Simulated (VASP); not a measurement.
The cell holds one Sr (fcc) (100) slab, with vacuum along c, ions free to move until forces fall under 0.03 eV/Å, no reconstruction beyond this cell, dipole correction on.

Given:

```
Sr
1.0
    4.25634     0.00000     0.00000
    0.00000     4.25634     0.00000
    0.00000     0.00000    32.90859
Sr
6
Direct
  0.00000   0.50000   0.27180
  0.50000   0.00000   0.36207
  0.00000   0.50000   0.45408
  0.50000   0.00000   0.54592
  0.00000   0.50000   0.63793
  0.50000   0.00000   0.72820
```

These are PBE GGA, VASP's PBE PAW potentials (set 64) (plane waves; VASP) values and carry that method's errors. Settings: 400 eV cut-off, 7×7×1 Γ-centred mesh, first-order Methfessel-Paxton smearing of 0.10 eV, potentials Sr_sv.

Slab and bulk use different k-meshes, so the surface energy is good to a few per cent at best.

| Property | Value |
|---|---|
| surface energy | 0.34 J/m^2 |
| work function | 2.49 eV |
| band gap (on the k-mesh) | none (metal, semimetal or under 0.01 eV) |

The cell is a thin slab with vacuum, built from Sr (fcc): (100) face.
